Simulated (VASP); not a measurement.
BaTiO3 (space group R3m): computed properties

Calculation: PBEsol GGA, VASP's PBE PAW potentials (set 64) (plane waves; VASP).

| Quantity | Result |
|---|---|
| space group | R3m (160) |
| cell | a = 5.6587 Å, b = 5.6587 Å, c = 6.9619 Å, α = 90.00°, β = 90.00°, γ = 120.00° |
| volume per atom | 12.87 Å^3/atom |
| band gap (over mesh and band path) | 2.30 eV |
| smallest direct gap (over mesh and band path) | 2.67 eV |
| band-edge character without spin-orbit coupling | indirect, T to Γ |
| band gap with spin-orbit coupling | 2.29 eV |
| density | 6.02 g/cm³ |

```yaml
crystal:
  lattice:
    - [2.82937, 1.63354, 2.32062]
    - [-2.82937, 1.63354, 2.32062]
    - [0.00000, -3.26708, 2.32062]
  atoms:
    - { symbol: Ba, position: [0.00066, 0.00066, 0.00066] }
    - { symbol: Ti, position: [0.51274, 0.51274, 0.51274] }
    - { symbol: O, position: [0.48827, 0.98115, 0.48827] }
    - { symbol: O, position: [0.48827, 0.48827, 0.98115] }
    - { symbol: O, position: [0.98115, 0.48827, 0.48827] }
```

The path is coarsely sampled, so an indirect gap can come out somewhat too large. Unless said otherwise, spin-orbit coupling is left out, though it shifts the bands of the heavy elements here.

The structure comes from a computed database's BaTiO3 entry (R3m); how it stands against other phases isn't given here. It was relaxed first. Symmetry was kept, so distortions that lower it aren't found.
